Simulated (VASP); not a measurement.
Method: PBE GGA, VASP's PBE PAW potentials (set 64) (plane waves; VASP 6.6.1).

The input files of a VASP run:

### KPOINTS
```
Automatic mesh
0
Gamma
6 6 3
0 0 0
```

### POSCAR
```
ZrS2
1
    1.8431586760    -3.1924444960     0.0000000000
    1.8431586760     3.1924444960     0.0000000000
    0.0000000000     0.0000000000     6.3408382366
Zr S
1 2
Direct
  0.0000000000   1.0000000000   0.0000000000
  0.3333330000   0.6666670000   0.2283806159
  0.6666670000   0.3333330000   0.7716193841
```

INCAR:
```
SYSTEM=ZrS2
PREC=Accurate; ENCUT=400; LREAL=F
LASPH=T
EDIFF=1E-8; NELM=100; ALGO=Normal
LMAXMIX=4
ISMEAR=0; SIGMA=0.05
GGA=PE
IBRION=1; NSW=30; ISIF=2
EDIFFG=-0.001
LWAVE=F; LCHARG=F
```

POTCAR, in this order: Zr_sv S (PBE.64 set). Program: vasp_std.

The run wrote:

**OSZICAR**
```
       N       E                     dE             d eps       ncg     rms          rms(c)
DAV:   1     0.159622280105E+03    0.15962E+03   -0.10501E+04   544   0.112E+03
DAV:   2    -0.146162779713E+02   -0.17424E+03   -0.17226E+03   720   0.288E+02
DAV:   3    -0.235011498667E+02   -0.88849E+01   -0.88741E+01  1024   0.622E+01
DAV:   4    -0.236152334272E+02   -0.11408E+00   -0.11406E+00   752   0.688E+00
DAV:   5    -0.236199449141E+02   -0.47115E-02   -0.47114E-02   920   0.942E-01    0.162E+01
DAV:   6    -0.214788278325E+02    0.21411E+01   -0.88874E+00   632   0.166E+01    0.816E+00
DAV:   7    -0.214238317517E+02    0.54996E-01   -0.63732E-01   864   0.482E+00    0.372E+00
DAV:   8    -0.214276659664E+02   -0.38342E-02   -0.88233E-02   720   0.201E+00    0.658E-01
DAV:   9    -0.214286145373E+02   -0.94857E-03   -0.11120E-02   768   0.719E-01    0.453E-01
DAV:  10    -0.214288661827E+02   -0.25165E-03   -0.16299E-03   736   0.295E-01    0.150E-01
DAV:  11    -0.214288992642E+02   -0.33081E-04   -0.13332E-04   744   0.787E-02    0.523E-02
DAV:  12    -0.214289343219E+02   -0.35058E-04   -0.63229E-05   648   0.552E-02    0.294E-02
DAV:  13    -0.214289356975E+02   -0.13756E-05   -0.15161E-06   824   0.758E-03    0.137E-02
DAV:  14    -0.214289369472E+02   -0.12497E-05   -0.27132E-06   696   0.110E-02    0.141E-03
DAV:  15    -0.214289370541E+02   -0.10690E-06   -0.11634E-07   760   0.221E-03    0.106E-03
DAV:  16    -0.214289371003E+02   -0.46119E-07   -0.83388E-09   600   0.583E-04    0.444E-04
DAV:  17    -0.214289371033E+02   -0.30182E-08   -0.31761E-09   376   0.414E-04
   1 F= -.21428937E+02 E0= -.21428937E+02  d E =-.214289E+02
       N       E                     dE             d eps       ncg     rms          rms(c)
DAV:   1    -0.214289510940E+02   -0.13994E-04   -0.13376E-03   560   0.171E-01    0.266E-02
DAV:   2    -0.214289553510E+02   -0.42570E-05   -0.52065E-05   672   0.418E-02    0.106E-02
DAV:   3    -0.214289553133E+02    0.37724E-07   -0.97350E-07   816   0.617E-03    0.729E-03
DAV:   4    -0.214289554878E+02   -0.17446E-06   -0.86951E-07   592   0.501E-03    0.115E-03
DAV:   5    -0.214289554567E+02    0.31049E-07   -0.12523E-07   640   0.215E-03    0.729E-04
DAV:   6    -0.214289554692E+02   -0.12539E-07   -0.12625E-08   432   0.674E-04    0.413E-04
DAV:   7    -0.214289554788E+02   -0.96056E-08   -0.37304E-09   360   0.397E-04
   2 F= -.21428955E+02 E0= -.21428955E+02  d E =-.183756E-04
       N       E                     dE             d eps       ncg     rms          rms(c)
DAV:   1    -0.214289576024E+02   -0.21331E-05   -0.10360E-03   560   0.151E-01    0.233E-02
DAV:   2    -0.214289609173E+02   -0.33149E-05   -0.40230E-05   648   0.368E-02    0.940E-03
DAV:   3    -0.214289609049E+02    0.12330E-07   -0.76110E-07   832   0.547E-03    0.641E-03
DAV:   4    -0.214289610641E+02   -0.15918E-06   -0.69518E-07   584   0.448E-03    0.105E-03
DAV:   5    -0.214289610362E+02    0.27904E-07   -0.10073E-07   608   0.193E-03    0.637E-04
DAV:   6    -0.214289610466E+02   -0.10392E-07   -0.10951E-08   336   0.632E-04    0.360E-04
DAV:   7    -0.214289610550E+02   -0.83819E-08   -0.37578E-09   320   0.397E-04
   3 F= -.21428961E+02 E0= -.21428961E+02  d E =-.557613E-05
```

### OUTCAR
```
------------------------ aborting loop because EDIFF is reached ----------------------------------------
  FORCE on cell =-STRESS in cart. coord.  units (eV):
  Direction    XX          YY          ZZ          XY          YZ          ZX
  --------------------------------------------------------------------------------------
  Total        0.0234471      0.0234471      0.1007805      0.0000000      0.0000000      0.0000000
  in kB        0.5034271      0.5034271      2.1638355      0.0000000      0.0000000      0.0000000
  external PRESSURE =       1.0568966 kB  Pullay stress =       0.0000000 kB
  volume of cell :       74.62
      direct lattice vectors                 reciprocal lattice vectors
     1.843158676 -3.192444496  0.000000000     0.271273443 -0.156619794  0.000000000
     1.843158676  3.192444496  0.000000000     0.271273443  0.156619794  0.000000000
     0.000000000  0.000000000  6.340838237     0.000000000  0.000000000  0.157707855
 POSITION                                       TOTAL-FORCE (eV/Angst)
 -----------------------------------------------------------------------------------
      0.00000      0.00000      0.00000         0.000000     -0.000000      0.000000
      1.84316      1.06415      1.44669         0.000000     -0.000000     -0.000018
      1.84316     -1.06415      4.89415        -0.000000      0.000000      0.000018
 -----------------------------------------------------------------------------------
    total drift:                               -0.000000      0.000000      0.000000
  FREE ENERGIE OF THE ION-ELECTRON SYSTEM (eV)
  ---------------------------------------------------
  free  energy   TOTEN  =       -21.4289610550 eV

  energy  without entropy=      -21.4289610550  energy(sigma->0) =      -21.42896105

 reached required accuracy - stopping structural energy minimisation
```
(Selected blocks of OUTCAR.)

### CONTCAR
```
ZrS2
   1.00000000000000
     1.8431586760000001   -3.1924444959999998    0.0000000000000000
     1.8431586760000001    3.1924444959999998    0.0000000000000000
     0.0000000000000000    0.0000000000000000    6.3408382365999998
  Zr              S
     1     2
Direct
    -0.0000000000000000    0.0000000000000000    0.0000000000000000
     0.3333330000000032    0.6666669999999968    0.2281542587114150
     0.6666669999999968    0.3333330000000032    0.7718457412885850
```

Without a dispersion term in the relaxation, distances and binding between the weakly bound layers, chains or molecules are unreliable, and so is what depends on them.

The compound is ZrS2 in the 1T layered structure. This run relaxes the ions in a fixed cell. Symmetry was kept, so distortions that lower it aren't found. The start is the result of an earlier pass.
